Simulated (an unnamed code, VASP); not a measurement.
# Al (Al(100)): VASP beside the unnamed code

Aim: how closely do two programs agree when they are given the same cell, functional and k mesh?

Program: the unnamed code. Level of theory: plane waves, with VASP 6.6.1 beside it; single point at PBEsol. Results are calculated unless marked as measured.

## (1) The structure

The cell holds 16 atoms: 16 Al. Cell: a = 5.679 Å, b = 5.679 Å, c = 21.023 Å, α = 90.0°, β = 90.0°, γ = 90.0°. It derives from Al. As first built, before any earlier steps moved the atoms (in the runner's words): 4 layers of fcc Al, cut at this functional's lattice. Vacuum lies along c.

## (2) the unnamed code: single point, PBEsol

The unnamed code runs on its default PAW (the set named soft_2) files.

With cell and atoms fixed, the geometry can't cause a difference; cores, projectors, grids and the points listed under the comparison can.

Input file input.yaml:

```yaml
crystal:
  lattice:
    - [5.6788409876, 0.0, 0.0]
    - [0.0, 5.6788409876, 0.0]
    - [0.0, 0.0, 21.0233204574]
  atoms:
    - { symbol: Al, position: [0.25, 0.25, 0.35674669] }
    - { symbol: Al, position: [0.75, 0.25, 0.35674669] }
    - { symbol: Al, position: [0.25, 0.75, 0.35674669] }
    - { symbol: Al, position: [0.75, 0.75, 0.35674669] }
    - { symbol: Al, position: [0.0, 0.0, 0.4522489] }
    - { symbol: Al, position: [0.5, 0.0, 0.4522489] }
    - { symbol: Al, position: [0.0, 0.5, 0.4522489] }
    - { symbol: Al, position: [0.5, 0.5, 0.4522489] }
    - { symbol: Al, position: [0.25, 0.25, 0.5438140168] }
    - { symbol: Al, position: [0.75, 0.25, 0.5438140168] }
    - { symbol: Al, position: [0.25, 0.75, 0.5438140168] }
    - { symbol: Al, position: [0.75, 0.75, 0.5438140168] }
    - { symbol: Al, position: [0.0, 0.0, 0.6413773802] }
    - { symbol: Al, position: [0.5, 0.0, 0.6413773802] }
    - { symbol: Al, position: [0.0, 0.5, 0.6413773802] }
    - { symbol: Al, position: [0.5, 0.5, 0.6413773802] }
hamiltonian:
  xc: pbesol
  pseudopotentials: { kind: paw }
kpoints:
  mp_grid: { grid: [4, 4, 1] }
scf:
  occupations: { method: methfessel_paxton, width: 0.15 }
  n_extra_bands: 8
efield:
  axis: 3
  dipole_correction: true
  ramp_width: 0.04
output:
  forces: true
  eigenvalues: true
  write_density: true
  write_potential: true
  elf: true
  volumetric_format: npy
```

Run with:

```bash
$ dft run input.yaml --threads 4 --pin off --max-ram 9216MiB --backend cpu --events-out ev --progress --plain --runs-dir out
```

Numbers of over 12 decimals in the logs are rounded to 6 here.

Log:

```text
scf.n_extra_bands = 8 over 24 filled bands (N_el = 48.0): the run solves 32 bands
Engine: dft, aarch64-unknown-linux-gnu
Pseudopotentials: kind: paw
Pseudopotential: Al, paw, valence charge 3, recommended cutoff 420 eV (normal), Al.paw
Functional definition: PBEsol
  exchange = pbesol_x
  correlation = pbesol_c
Crystal: 16 atoms, lattice volume = 677.986 Å³
Basis set: ecut = 420 eV, 13227 PW (Γ), exchange–correlation on 80×80×288 points (8 copies of the dense FFT grid, shifted against one another)
Bands: 32, of which v1, the nominal top of the filled ones, is band 24 counted from 1 (23 counted from 0)
Symmetry: 32 space group operations
Space group: P4mm (ITA 99), of the structure as read, at distance tolerance 8.8e-5 Å
k-points: 6 of 16
Non-local potential: Al, projectors of the file, l = 0: 2, l = 1: 2, l = 2: 1
PAW form: soft (Blöchl's): semilocal exchange-correlation on the pseudo side does not see the compensation charge
PAW frozen core: Al, regenerated for the run's functional, and the local potential with it (the file was generated under x = pbe(κ = 0.804, μ = 0.219515), c = pbe(β = 0.066725))
PAW one-centre angular grid: Al, 110 points (default); XC on 64 Gauss nodes
Initial density: superposition of atomic densities (neutral atoms: chi_scale 0, normalization atom), corrected by the library's trained network
Initial wavefunctions: pseudopotential atomic-orbital guess
Functional: x = pbesol(κ = 0.804, μ = 0.123457), c = pbesol(β = 0.046)
SCF iter   1: F=—  HF=-8388.313685 eV  |F-HF|=—  |Δ(HF+E_count)|=         —  Δρ=2.56e-3  dr2=4.14e-1  ethr=1.77e-3  p=-0.001 e·Å  D=-1.71e-4 V/Å  ΔV_dip=0.00 eV  dr2_dipole=1.08e-3  V_vac-E_F(+/−)=4.21/4.20 eV  ⟨swp⟩=8.3  Hψ=1184  notcnv=0
efield: sawtooth ramp at fractional position 0.9791 (placed from the atoms, in the widest stretch of the axis that holds none; the zero of the levels goes with the place), width 0.0400; the density the first Hamiltonian is built on has a dipole p = -0.001 e·Å; the dipole correction subtracts the counter field D = -1.71e-4 V/Å, which shifts the + side's vacuum level by +0.00 eV against the − side's; the planar-averaged density in the ramp window peaks in size at 4.1e-5 e/Å³
preconditioner: auto → LDOS  [insulator: Δε(μ)=0.185 eV  Ē_g=5.210 eV  σ=0.150 eV  W_gap=0.77  n_scr=66 (ndim 8)  ℏωp=9.9 eV  f_vac=0.482  D(μ)=4.23/eV (n_scr^D=6)  ε∞_Penn≈4.6  β→1.0]
SCF iter   2: F=—  HF=-8388.275048 eV  |F-HF|=—  |Δ(HF+E_count)|=   3.86e-2  S|Δr|=    0.00e0  Δρ=1.28e-3  dr2=9.23e-2  ethr=8.63e-4  p=0.003 e·Å  D=6.94e-4 V/Å  ΔV_dip=-0.01 eV  dr2_dipole=5.66e-4  V_vac-E_F(+/−)=4.15/4.17 eV  ⟨swp⟩=2.5  Hψ=322  notcnv=0  defer=2
SCF iter   3: F=—  HF=-8388.263324 eV  |F-HF|=—  |Δ(HF+E_count)|=   1.17e-2  S|Δr|=    0.00e0  Δρ=1.57e-4  dr2=1.96e-4  ethr=1.92e-4  p=0.002 e·Å  D=5.57e-4 V/Å  ΔV_dip=-0.01 eV  dr2_dipole=2.10e-6  V_vac-E_F(+/−)=4.20/4.21 eV  ⟨swp⟩=2.0  Hψ=236  notcnv=0  defer=2
SCF iter   4: F=—  HF=-8388.264014 eV  |F-HF|=—  |Δ(HF+E_count)|=   6.90e-4  S|Δr|=    0.00e0  Δρ=5.42e-5  dr2=1.76e-4  ethr=4.07e-7  p=0.002 e·Å  D=6.06e-4 V/Å  ΔV_dip=-0.01 eV  dr2_dipole=6.70e-6  V_vac-E_F(+/−)=4.21/4.22 eV  ⟨swp⟩=3.2  Hψ=473  notcnv=0  defer=2
SCF iter   5: F=—  HF=-8388.264004 eV  |F-HF|=—  |Δ(HF+E_count)|=   1.01e-5  S|Δr|=    0.00e0  Δρ=1.52e-5  dr2=1.33e-5  ethr=3.67e-7  p=0.002 e·Å  D=6.05e-4 V/Å  ΔV_dip=-0.01 eV  dr2_dipole=1.53e-6  V_vac-E_F(+/−)=4.21/4.22 eV  ⟨swp⟩=2.3  Hψ=268  notcnv=0  defer=2
SCF iter   6: F=—  HF=-8388.264151 eV  |F-HF|=—  |Δ(HF+E_count)|=   1.48e-4  S|Δr|=    0.00e0  Δρ=7.74e-6  dr2=4.30e-6  ethr=2.77e-8  p=0.002 e·Å  D=5.86e-4 V/Å  ΔV_dip=-0.01 eV  dr2_dipole=5.01e-7  V_vac-E_F(+/−)=4.20/4.22 eV  ⟨swp⟩=2.2  Hψ=300  notcnv=0
SCF iter   7: F=—  HF=-8388.264151 eV  |F-HF|=—  |Δ(HF+E_count)|=   6.23e-8  S|Δr|=    0.00e0  Δρ=2.46e-6  dr2=3.17e-7  ethr=8.96e-9  p=0.002 e·Å  D=5.89e-4 V/Å  ΔV_dip=-0.01 eV  dr2_dipole=2.08e-8  V_vac-E_F(+/−)=4.20/4.22 eV  ⟨swp⟩=2.3  Hψ=278  notcnv=0
SCF iter   8: F=-8388.264151 eV  HF=-8388.264151 eV  |F-HF|=4.47e-9  |Δ(HF+E_count)|=   1.47e-8  S|Δr|=    0.00e0  Δρ=4.08e-7  dr2=6.20e-9  ethr=2.08e-10  p=0.002 e·Å  D=5.89e-4 V/Å  ΔV_dip=-0.01 eV  dr2_dipole=5.50e-10  V_vac-E_F(+/−)=4.20/4.22 eV  ⟨swp⟩=16.3  Hψ=1761  notcnv=0
SCF 1 converged in 8 iterations: F = -8388.264151 eV  dr2 = 6.20e-9
  greatest PAW one-centre occupation: 0.480 electrons in one spin orbital (limit 2), on the Al atom at site 15 (counted from 0), in its partial waves of l = 0
WARN: The output density's exchange-correlation potential varies sharply where the density is thin. Do not read a vacuum level from v_tot or v_xc, or from such a field of the output density. On a cell that repeats whose density bears no net charge and no dipole along the vacuum's axis use v_es (v_loc + v_h of the components); under efield.dipole_correction with no amplitude use v_es + v_field, which holds any externa [...]
SCF converged after 8 iterations
Stability not checked: this state was not tested for a lower state beside it, because cold or Methfessel-Paxton smearing, or corrected tetrahedra, fill the levels in a way that the test cannot read (fill_not_monotonic; see scf.lower_state_search)
Free energy (F): -8388.264151 eV
Harris-Foulkes:  -8388.264151 eV  (|F-HF|=4.47e-9)
Internal energy: -8388.252896 eV  (E = F + TS)
E sigma→0 (E₀):  -8388.261337 eV
Entropy (-TS):   -0.011255 eV (-0.703 meV/atom)
Fermi energy:    0.557628 eV
Step filling:    the computed levels leave a gap of 0.0000 eV = 0.0 smearing widths at the electron count; against every level under it full and every level over it empty, smearing changes F+E_penalty+E_count by -2.321 meV and its σ→0 estimate by +0.493 meV
Dipole field:    D = 0.000572 V/Å  (p = 0.002143 e·Å, saw-weighted, corrected)
Work function:   Φ+ = 4.2048 eV   Φ− = 4.2169 eV
Levels:          The Fermi level and band energies are counted from a zero that moves with the ramp; work functions are not
--- Per-component energies (eV) ---
  E_band       = -172.637034
  E_kinetic    = 350.954597
  E_local      = -8575.086087  (includes V_loc(G=0)·N_el)
  E_nonlocal   = 169.117922
  E_hartree    = 4196.929354
  E_xc         = -620.746793
  E_vxc        = -453.683636  (∫ρ·V_xc dr)
  E_paw        = -7275.206831  (= ΣΔE_a)
  E_vpaw       = -57.799388  (= ΣTr[D̂ρ^β])
  E_aug_tail   = -0.000039  (compensation charges beyond the density's cutoff)
  E_efield     = 0.000001  (sawtooth field / dipole correction)
  E_vefield    = 0.000299  (∫n·V_field dr)
  E_ewald      = 3365.478756
  E_core_change = 0.306224  (= ΣΔE_core)
  E_smearing   = -0.011255  (= −TS)
  E_closure    = 0.000000  (closes the sum)
  Σ components = -8388.264151   (vs F -8388.264151, Δ=0.00e0)
--- Forces (eV/Å), atoms counted from 1 ---
  atom   1  Al    -0.00000000    -0.00000000    -0.09156062
  atom   2  Al     0.00000000     0.00000000    -0.09156062
  atom   3  Al    -0.00000000    -0.00000000    -0.09156062
  atom   4  Al     0.00000000     0.00000000    -0.09156062
  atom   5  Al     0.00000000     0.00000000     0.08109282
  atom   6  Al     0.00000000     0.00000000     0.08109282
  atom   7  Al     0.00000000     0.00000000     0.08109282
  atom   8  Al     0.00000000     0.00000000     0.08109282
  atom   9  Al     0.00000000    -0.00000000     0.00556002
  atom  10  Al     0.00000000     0.00000000     0.00556002
  atom  11  Al     0.00000000     0.00000000     0.00556002
  atom  12  Al     0.00000000    -0.00000000     0.00556002
  atom  13  Al     0.00000000    -0.00000000     0.00490936
  atom  14  Al    -0.00000000    -0.00000000     0.00490936
  atom  15  Al     0.00000000     0.00000000     0.00490936
  atom  16  Al    -0.00000000     0.00000000     0.00490936
  max |Σ_I F_I| component: 6.34e-6 eV/Å
--- Band table (eV; the first three rows and the last of 6) ---
  k-point 0: bands = [... 20 lower, -0.6577, -0.6469, -0.6469, 0.5863, 0.5863, 0.5994, 0.5994, 0.8503, ... 4 higher]
  k-point 1: bands = [... 20 lower, -1.2016, 0.0781, 0.0902, 0.2100, 0.8502, 0.8634, 0.8913, 1.1623, ... 4 higher]
  k-point 2: bands = [... 20 lower, -0.4173, -0.4173, -0.3772, -0.3772, 1.0632, 1.0632, 1.6255, 1.6255, ... 4 higher]
  k-point 5: bands = [... 20 lower, 0.6382, 0.6382, 0.6382, 0.6382, 1.4495, 1.4495, 1.4495, 1.4495, ... 4 higher]
```

It took 4 s on 4 threads of Arm Neoverse V1, shared host; peak memory 0.8 GiB; 15 s of CPU time.

[end of part 1 of 2]

[Lines on the potential files, build, host, timing and source positions are cut from VASP's logs without a mark.]

[Logs are printed without paths, hosts, clocks, repeated set-up lines and the standing remarks that a program may print on its own settings, such as how far it seeks lower states.]

[Hosts, paths, dates, database ids (printed as entryN), source tags and the programs' standing remarks are cut or masked in the printed files.]
